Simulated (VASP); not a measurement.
Crystal: Cs2CdC.

```
CELL_PARAMETERS angstrom
4.11956 0.00000 0.00000
0.00000 4.11956 0.00000
0.00000 0.00000 8.53098
ATOMIC_POSITIONS crystal
Cs 0.00000 0.00000 0.76643
Cs 0.00000 0.00000 0.23357
Cd 0.50000 0.50000 0.00000
C 0.50000 0.50000 0.50000
```

The cell was built by a generator and needn't be a form met in nature.

The cell isn't the ideal one: species swapped into the Er2InAg type (P4/mmm, No. 123).

| Property | Result |
| --- | --- |
| Program | VASP 6.6.1 |
| Task | relaxation of cell and atoms |
| Functional | PBE |
| Potentials or basis | VASP PAW PBE potentials, release 64 (Cs_sv, Cd, C) |
| Cutoff | 600 eV |
| k mesh | 4 × 4 × 2 |
| Occupations | gaussian, width 0.1 eV |
| Spin | no spin polarisation |

At the start: pressure 1.5 GPa; volume 36.19 Å³/atom.

Problem. How do energy, volume and symmetry change on relaxing?

Solution. Over 14 steps the energy falls by 282.6 meV/atom and the volume is 37.49 Å³/atom (+3.6 %); space group P4/mmm (No. 123, to 0.05 Å).

The path:
```tsv
step	energy change (eV)	largest force (eV/Å)	pressure (GPa)	volume (Å³)
1	0.0000	1.5602	1.50	144.78
2	-0.2699	1.2654	0.56	151.98
3	-0.6302	0.5714	-0.99	174.83
4	-0.6387	0.4949	-1.09	177.99
5	-0.7640	0.3717	-0.86	168.56
6	-0.8764	0.1669	0.20	150.78
7	-0.9852	0.1810	0.60	144.52
8	-0.8290	0.4581	3.70	123.05
9	-1.0371	0.2812	1.21	138.17
10	-1.0373	0.3135	1.70	134.12
11	-1.1094	0.1028	0.49	142.97
12	-1.1103	0.0658	0.59	142.00
13	-1.1266	0.0480	0.25	146.34
14	-1.1302	0.0310	0.01	149.97
```

Final structure:
```
CELL_PARAMETERS angstrom
3.87426 0.00000 0.00000
0.00000 3.87426 0.00000
0.00000 0.00000 9.99108
ATOMIC_POSITIONS crystal
Cs 0.00000 0.00000 0.68509
Cs 0.00000 0.00000 0.31491
Cd 0.50000 0.50000 0.00000
C 0.50000 0.50000 0.50000
```

Caveat: the k mesh is coarse (spacing up to 0.38 Å⁻¹), so the values aren't converged.

Time and hardware: the PBE cell relaxation behind this (4 atoms in its input) took 4.1 min of wall time on one MPI rank of AMD EPYC 9R45 (Zen 5). Command: `mpirun -np 1 vasp_std > vasp.out`. The host was shared with other jobs, which can slow a run.
